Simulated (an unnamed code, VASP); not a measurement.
**Hf: VASP beside the unnamed code**

One calculation is typed for both programs; each brings its own data sets and cutoff. How far apart do they land? The cell is taken from a series of runs on this material, whose earlier steps may have relaxed or scaled it; both programs get it as it stands.

Calculated with the unnamed code; plane waves, with VASP 6.6.1 beside it; relaxation of cell and atoms at PBE.

### Step 1. Starting point

It takes space group P2_1/m (No. 11, monoclinic). The conventional cell has a = 3.069 Å, b = 5.012 Å, c = 5.877 Å, α = 90.00°, β = 100.02°, γ = 90.00°. Hf has 11 Hf at 3.07 to 3.39 Å nearest. Nearest to Hf lie 9 Hf at 2.88 to 3.19 Å.

As a file:

```cif
data_structure
_symmetry_space_group_name_H-M 'P 1'
_symmetry_Int_Tables_number 1
_cell_length_a 3.0692
_cell_length_b 5.0120
_cell_length_c 5.8771
_cell_angle_alpha 90.000
_cell_angle_beta 100.025
_cell_angle_gamma 90.000
_cell_volume 89.03
loop_
_atom_site_label
_atom_site_type_symbol
_atom_site_fract_x
_atom_site_fract_y
_atom_site_fract_z
_atom_site_occupancy
Hf1 Hf 0.06263 0.00000 0.98662 1
Hf2 Hf 0.68737 0.50000 0.26338 1
Hf3 Hf 0.43737 0.00000 0.51338 1
Hf4 Hf 0.31263 0.50000 0.73662 1
```

### Step 2. The unnamed code: relaxation of cell and atoms, PBE

The unnamed code runs on its PAW soft_1 files.

The relaxed volume is the usual yardstick between codes: its relative difference is about their pressure difference at one cell divided by the bulk modulus.

Input file input.yaml:

```yaml
crystal:
  lattice:
    - [-1.772003176, 1.772003176, 1.772003176]
    - [0.0, -3.544006352, 3.544006352]
    - [5.316009528, 1.772003176, 1.772003176]
  atoms:
    - { symbol: Hf, position: [0.0626311607, 0.0, -0.013381837] }
    - { symbol: Hf, position: [0.6873688393, 0.5, 0.263381837] }
    - { symbol: Hf, position: [0.4373688393, 0.0, 0.513381837] }
    - { symbol: Hf, position: [0.3126311607, 0.5, 0.736618163] }
kpoints:
  mp_grid: { grid: [14, 8, 8] }
hamiltonian:
  xc: pbe
  pseudopotentials: { kind: paw, paw: { folder: soft_1 } }
scf:
  occupations: { method: methfessel_paxton, width: 0.2 }
output:
  forces: true
  stress: true
  eigenvalues: true
  write_density: true
  write_potential: true
  elf: true
  volumetric_format: npy
relax:
  adjacent_minimum: "off"
  f_tol: 0.002
  max_steps: 120
  cell: { stress_tol: 0.03 }
```

Started as:

```sh
$ dft run input.yaml --threads 4 --pin off --max-ram 16384MiB --backend cpu --events-out ev --progress --plain --runs-dir out
```

Numbers of over 12 decimals in the logs are rounded to 6 here.

Output:

```text
Engine: dft, aarch64-unknown-linux-gnu
Pseudopotentials: kind: paw
Pseudopotential: Hf, paw, valence charge 26, recommended cutoff 420 eV (normal), soft_1/Hf.paw
Functional definition: PBE
  parameter kappa = 0.804
  parameter beta = 0.066725
  exchange = pbe_x(kappa = kappa, mu = beta*pi^2/3)
  correlation = pbe_c(beta = beta)
Crystal: 4 atoms, lattice volume = 89.025 Å³
Basis set: ecut = 420 eV, 1739 PW (Γ), exchange–correlation on 48×72×80 points (8 copies of the dense FFT grid, shifted against one another)
Bands: 63, of which v1, the nominal top of the filled ones, is band 52 counted from 1 (51 counted from 0)
Symmetry: 4 space group operations
Space group: P21/m (ITA 11), of the structure as read, at distance tolerance 4.5e-5 Å
k-points: 290 of 896
Non-local potential: Hf, projectors of the file, l = 0: 3, l = 1: 2, l = 2: 2, l = 3: 3
PAW form: soft (Blöchl's): semilocal exchange-correlation on the pseudo side does not see the compensation charge
PAW one-centre angular grid: Hf, 590 points (default); XC on 64 Gauss nodes
Initial density: superposition of atomic densities (chi_scale 0.1, normalization cell)
Initial wavefunctions: pseudopotential atomic-orbital guess
Functional: x = pbe(κ = 0.804, μ = 0.219515), c = pbe(β = 0.066725)
SCF iter   1: F=—  HF=-62888.771834 eV  |F-HF|=—  |Δ(HF+E_count)|=         —  Δρ=3.54e-2  dr2=2.33e0  ethr=3.10e-3  ⟨swp⟩=5.2  Hψ=54742  notcnv=0
preconditioner: auto → Kerker (q_TF=auto, 2.800 Å⁻¹)  [metal: Δε(μ)=0.007 eV  Ē_g=16.667 eV  σ=0.200 eV  W_gap=0.03  n_scr=36 (ndim 8)  ℏωp=38.6 eV  f_vac=0.000  D(μ)=5.73/eV (n_scr^D=60)]
SCF iter   2: F=—  HF=-62888.428222 eV  |F-HF|=—  |Δ(HF+E_count)|=   3.44e-1  S|Δr|=    0.00e0  Δρ=2.15e-2  dr2=7.15e-1  ethr=2.24e-3  ⟨swp⟩=2.0  Hψ=22869  notcnv=0  defer=906
SCF iter   3: F=—  HF=-62888.328101 eV  |F-HF|=—  |Δ(HF+E_count)|=   1.00e-1  S|Δr|=    0.00e0  Δρ=9.68e-3  dr2=1.14e-1  ethr=6.88e-4  ⟨swp⟩=2.3  Hψ=31577  notcnv=0  defer=906
SCF iter   4: F=—  HF=-62888.223225 eV  |F-HF|=—  |Δ(HF+E_count)|=   1.05e-1  S|Δr|=    0.00e0  Δρ=4.04e-3  dr2=1.35e-2  ethr=1.09e-4  ⟨swp⟩=2.0  Hψ=32545  notcnv=0  defer=906
SCF iter   5: F=—  HF=-62888.226511 eV  |F-HF|=—  |Δ(HF+E_count)|=   3.29e-3  S|Δr|=    0.00e0  Δρ=1.25e-3  dr2=1.78e-3  ethr=1.29e-5  ⟨swp⟩=2.0  Hψ=32572  notcnv=0  defer=906
SCF iter   6: F=—  HF=-62888.226543 eV  |F-HF|=—  |Δ(HF+E_count)|=   3.17e-5  S|Δr|=    0.00e0  Δρ=5.38e-4  dr2=5.23e-4  ethr=1.71e-6  ⟨swp⟩=2.1  Hψ=32191  notcnv=0  defer=906
SCF iter   7: F=—  HF=-62888.226063 eV  |F-HF|=—  |Δ(HF+E_count)|=   4.80e-4  S|Δr|=    0.00e0  Δρ=1.70e-4  dr2=3.15e-5  ethr=5.03e-7  ⟨swp⟩=2.2  Hψ=31373  notcnv=0  defer=906
SCF iter   8: F=—  HF=-62888.226025 eV  |F-HF|=—  |Δ(HF+E_count)|=   3.79e-5  S|Δr|=    0.00e0  Δρ=5.11e-5  dr2=2.16e-6  ethr=3.03e-8  ⟨swp⟩=3.0  Hψ=37006  notcnv=0  defer=908
SCF iter   9: F=—  HF=-62888.226024 eV  |F-HF|=—  |Δ(HF+E_count)|=   4.44e-7  S|Δr|=    0.00e0  Δρ=1.27e-5  dr2=1.96e-7  ethr=2.08e-9  ⟨swp⟩=2.3  Hψ=32391  notcnv=0  defer=908
SCF iter  10: F=-62888.226024 eV  HF=-62888.226024 eV  |F-HF|=8.63e-9  |Δ(HF+E_count)|=   5.06e-9  S|Δr|=    0.00e0  Δρ=3.90e-6  dr2=1.11e-8  ethr=9.62e-11  ⟨swp⟩=19.8  Hψ=180828  notcnv=0
SCF 1 converged in 10 iterations: F = -62888.226024 eV  dr2 = 1.11e-8
  Residual-converged pass: ⟨swp⟩=1.1  Hψ=19501  notcnv=0  max |occ|·‖R‖ = 7.1e-9 eV (tolerance 1.0e-8 eV)  dr2=1.11e-8  dr2_onsite=1.99e-8  max |Δocc| = 4.5e-11
  greatest PAW one-centre occupation: 0.999 electrons in one spin orbital (limit 2), on the Hf atom at site 1 (counted from 0), in its partial waves of l = 0
relax step   1: F+E_penalty+E_count = -62888.22602448 eV  Δ(F+E_penalty+E_count) = +0.000e0 eV  max|allowed force component| = 3.358e-1 eV/Å  Δτ_max = 0.0000 Å  P = +1.073 GPa  Ω = 89.025 Å³  (10 SCF iters, dr2 threshold 1.00e-7 eV, accepted)
[...]
relax step  10: F+E_penalty+E_count = -62888.64024832 eV  Δ(F+E_penalty+E_count) = -6.526e-6 eV  max|allowed force component| = 3.367e-4 eV/Å  Δτ_max = 0.0009 Å  P = +0.001 GPa  Ω = 89.704 Å³  energy of the carried Pulay correction = -1.905e-4 eV  (5 SCF iters, dr2 threshold 4.12e-9 eV, accepted)
[...]
relax step  11: F+E_penalty+E_count = -62888.64065586 eV  Δ(F+E_penalty+E_count) = -4.075e-4 eV  max|allowed force component| = 3.716e-4 eV/Å  Δτ_max = 0.0000 Å  P = +0.001 GPa  Ω = 89.704 Å³  stress off target by 1.22e-2 GPa  SCF on the basis re-selected at this cell (its energy is not comparable with the rows above)  (8 SCF iters)
basis re-selected at this cell: Δ(F+E_penalty+E_count) = -4.075e-4 eV, ΔP = +0.000 GPa vs the last step (what re-selecting the basis moved, of the pressure what is left beyond the Pulay correction that the steps carried, after the strain that the cell walked since its last selection, with what the two solves' SCF thresholds leave and, on support functions, any second-order correction that the steps lacked; it is no measure of the basis error at this ecutwfc). The dense FFT grid was sized anew with the basis: this SCF ran on 24×36×45 points, the steps before it on 24×36×40, so part of this shift can come from that change (see relax.cell in the input reference). [rest of the remark cut]
SCF converged after 8 iterations
Stability not checked: this state was not tested for a lower state beside it, because cold or Methfessel-Paxton smearing, or corrected tetrahedra, fill the levels in a way that the test cannot read (fill_not_monotonic; see scf.lower_state_search)
Free energy (F): -62888.640656 eV
Harris-Foulkes:  -62888.640656 eV  (|F-HF|=0.00e0)
Internal energy: -62888.641018 eV  (E = F + TS)
E sigma→0 (E₀):  -62888.640747 eV
Entropy (-TS):   0.000363 eV (0.091 meV/atom)
Fermi energy:    17.928441 eV
--- Per-component energies (eV) ---
  E_band       = -45.472934
  E_kinetic    = 1636.077490
  E_local      = -25327.492019  (includes V_loc(G=0)·N_el)
  E_nonlocal   = 230.913111
  E_hartree    = 12332.537309
  E_xc         = -1066.480814
  E_vxc        = -1019.453981  (∫ρ·V_xc dr)
  E_paw        = -30785.025715  (= ΣΔE_a)
  E_vpaw       = -230.592474  (= ΣTr[D̂ρ^β])
  E_aug_tail   = 0.000328  (compensation charges beyond the density's cutoff)
  E_ewald      = -19909.170710
  E_smearing   = 0.000363  (= −TS)
  E_closure    = 0.000000  (closes the sum)
  Σ components = -62888.640656   (vs F -62888.640656, Δ=0.00e0)
--- Forces (eV/Å), atoms counted from 1 ---
  atom   1  Hf     0.00004008    -0.00037158    -0.00037158
  atom   2  Hf    -0.00004008     0.00037158     0.00037158
  atom   3  Hf    -0.00031134     0.00033291     0.00033291
  atom   4  Hf     0.00031134    -0.00033291    -0.00033291
  max |Σ_I F_I| component: 0.00e0 eV/Å
--- Stress (GPa, compression-positive) ---
        0.011823      -0.001898      -0.001898
       -0.001898      -0.004414      -0.000404
       -0.001898      -0.000404      -0.004414
  P = ⅓ Tr σ = 0.0010 GPa (0.010 kbar)
--- Band table (eV; the first three rows and the last of 290) ---
  k-point 0: bands = [... 48 lower, 16.6569, 17.0661, 17.0674, 17.6818, 18.9850, 19.1326, 19.1510, 19.9758, ... 7 higher]
  k-point 1: bands = [... 48 lower, 16.7300, 16.9727, 17.3331, 17.7384, 18.8427, 19.0075, 19.1106, 19.8275, ... 7 higher]
  k-point 2: bands = [... 48 lower, 16.9441, 17.1453, 17.4701, 17.9013, 18.6310, 18.6690, 19.0476, 19.5059, ... 7 higher]
  k-point 289: bands = [... 48 lower, 16.7464, 16.7464, 17.4770, 17.4770, 18.4246, 18.4246, 19.1483, 19.1483, ... 7 higher]
--- Relaxed structure (10 steps of the walk, 9 accepted, 1 SCFs on fresh bases) ---
  F+E_penalty+E_count = -62888.64065586 eV   max|allowed force component| = 3.716e-4 eV/Å   (the final SCF, on the basis selected at the relaxed cell)
  cell:  # Å, volume = 89.7039 Å³
    - [-1.910712, 1.742643, 1.742643]
    - [0.0, -3.468342, 3.468342]
    - [5.588717, 1.670934, 1.670934]
  atoms:
    - { symbol: Hf, position: [0.053617, -1.734723475976807e-18, -0.017433] }
    - { symbol: Hf, position: [0.696383, 0.500000, 0.267433] }
    - { symbol: Hf, position: [0.308333, 2.7755575615628914e-17, 0.491443] }
    - { symbol: Hf, position: [0.441667, 0.500000, 0.758557] }
```

It took 5.5 min on 4 threads of Arm Neoverse V2, shared host; peak memory 1.3 GiB.

### Step 3. VASP: relaxation of cell and atoms, PBE

The same cell, functional, mesh and smearing now go to VASP, with its own data sets and cutoff.

Lines of VASP's logs that name or quote its potential files are left out.

Input file INCAR:

```
SYSTEM = Hf
PREC = Accurate
ENCUT = 500
EDIFF = 1E-07
NELM = 120
ISMEAR = 1
SIGMA = 0.2
LREAL = .FALSE.
ALGO = Normal
GGA = PE
NBANDS = 26
LASPH = .TRUE.
LORBIT = 11
LWAVE = .FALSE.
LCHARG = .FALSE.
ISIF = 3
IBRION = 2
NSW = 80
EDIFFG = -0.005
GGA_COMPAT = .FALSE.
NELMIN = 4
KPAR = 2
```

Input file POSCAR:

```
Hf
1.0
   -1.7720030000      1.7720030000      1.7720030000
    0.0000000000     -3.5440060000      3.5440060000
    5.3160100000      1.7720030000      1.7720030000
Hf
4
Direct
    0.0626312408      0.0000000000      0.9866181115
    0.6873687944      0.5000000000      0.2633818533
    0.4373688297      0.0000000000      0.5133818181
    0.3126312056      0.5000000000      0.7366181467
```

Input file KPOINTS:

```
Automatic mesh
0
Gamma
14 8 8
0 0 0
```

Potentials, in the order of the species: Hf_pv (PBE family, release 64).

Started as:

```sh
$ mpirun -np 2 vasp_std
```

Output:

```text
[banner, memory and clock lines left out]
running    2 mpi-ranks, on    1 nodes
 distrk:  each k-point on    1 cores,    2 groups
 distr:  one band on    1 cores,    1 groups

 POSCAR found type information on POSCAR Hf
 POSCAR found :  1 types and       4 ions
 LDA part: xc-table for (Slater+PW92), standard interpolation
 POSCAR, INCAR and KPOINTS ok, starting setup
 FFT: planning ... GRIDC
 FFT: planning ... GRID_SOFT
 FFT: planning ... GRID
 WAVECAR not read
 entering main loop
       N       E                     dE             d eps       ncg     rms          rms(c)
DAV:   1     0.146045711902E+03    0.14605E+03   -0.21931E+04 15184   0.142E+03
DAV:   2    -0.320418089593E+02   -0.17809E+03   -0.17469E+03 17774   0.338E+02
DAV:   3    -0.403645333639E+02   -0.83227E+01   -0.80452E+01 20346   0.442E+01
DAV:   4    -0.405658340057E+02   -0.20130E+00   -0.19902E+00 18346   0.680E+00
DAV:   5    -0.405695414321E+02   -0.37074E-02   -0.37013E-02 19524   0.820E-01    0.904E+01
DAV:   6    -0.394899630082E+02    0.10796E+01   -0.26343E+00 18002   0.877E+00    0.513E+01
DAV:   7    -0.396266356907E+02   -0.13667E+00   -0.72976E+00 18636   0.115E+01    0.116E+01
DAV:   8    -0.390990158649E+02    0.52762E+00   -0.42043E+00 19092   0.688E+00    0.377E+00
DAV:   9    -0.390960463033E+02    0.29696E-02   -0.17621E-01 17730   0.230E+00    0.117E+00
DAV:  10    -0.390940480408E+02    0.19983E-02   -0.17082E-02 18004   0.672E-01    0.645E-01
DAV:  11    -0.390939007653E+02    0.14728E-03   -0.18484E-03 17700   0.243E-01    0.302E-01
DAV:  12    -0.390938865643E+02    0.14201E-04   -0.23193E-04 18938   0.710E-02    0.145E-01
DAV:  13    -0.390938834550E+02    0.31093E-05   -0.39298E-05 19614   0.425E-02    0.171E-02
DAV:  14    -0.390938845286E+02   -0.10736E-05   -0.54813E-06 17338   0.142E-02    0.157E-02
DAV:  15    -0.390938841333E+02    0.39534E-06   -0.29020E-07 13654   0.330E-03    0.243E-03
DAV:  16    -0.390938841572E+02   -0.23898E-07   -0.43434E-08  8848   0.131E-03
   1 F= -.39093884E+02 E0= -.39094478E+02  d E =-.390939E+02
[... from here on, the cycles between the ionic steps are left out ...]
   2 F= -.39150197E+02 E0= -.39150545E+02  d E =-.563132E-01
   3 F= -.39164283E+02 E0= -.39164585E+02  d E =-.703992E-01
  21 F= -.39508869E+02 E0= -.39508971E+02  d E =-.101693E-02
  22 F= -.39509168E+02 E0= -.39509314E+02  d E =-.299449E-03
  23 F= -.39509185E+02 E0= -.39509321E+02  d E =-.316135E-03
  24 F= -.39509351E+02 E0= -.39509472E+02  d E =-.165405E-03
  25 F= -.39509351E+02 E0= -.39509473E+02  d E =-.165695E-03
  26 F= -.39509391E+02 E0= -.39509522E+02  d E =-.397305E-04
  27 F= -.39509407E+02 E0= -.39509551E+02  d E =-.561240E-04
  28 F= -.39509428E+02 E0= -.39509575E+02  d E =-.212516E-04
  29 F= -.39509429E+02 E0= -.39509576E+02  d E =-.220865E-04
  30 F= -.39509429E+02 E0= -.39509576E+02  d E =-.221801E-04
 curvature:  -1.15 expect dE=-0.933E-05 dE for cont linesearch -0.384E-08
 trial: gam= 0.16172 g(F)=  0.329E-05 g(S)=  0.480E-05 ort =-0.689E-06 (trialstep = 0.654E+00)
 search vector abs. value=  0.116E-04
 bond charge predicted
       N       E                     dE             d eps       ncg     rms          rms(c)
DAV:   1    -0.395094373970E+02   -0.82771E-05   -0.79578E-04 15080   0.184E-01    0.306E-02
DAV:   2    -0.395094350803E+02    0.23167E-05   -0.26951E-05 19204   0.316E-02    0.972E-03
DAV:   3    -0.395094338305E+02    0.12498E-05   -0.17275E-06 19842   0.794E-03    0.630E-03
DAV:   4    -0.395094334207E+02    0.40979E-06   -0.83168E-07 17302   0.531E-03    0.338E-03
DAV:   5    -0.395094333593E+02    0.61414E-07   -0.29870E-07 12326   0.316E-03
  31 F= -.39509433E+02 E0= -.39509582E+02  d E =-.423769E-05
 trial-energy change:   -0.000004  1 .order   -0.000004   -0.000005   -0.000004
 step:   2.2825(harm=  2.2825)  dis= 0.00042  next Energy=   -39.509438 (dE=-0.911E-05)
 reached required accuracy - stopping structural energy minimisation
```

[end of part 1 of 2]

[Lines on the potential files, build, host, timing and source positions are cut from VASP's logs without a mark.]

[Logs are printed without paths, hosts, clocks, repeated set-up lines and the standing remarks that a program may print on its own settings, such as how far it seeks lower states.]

[Hosts, paths, dates, database ids (printed as entryN), source tags and the programs' standing remarks are cut or masked in the printed files.]
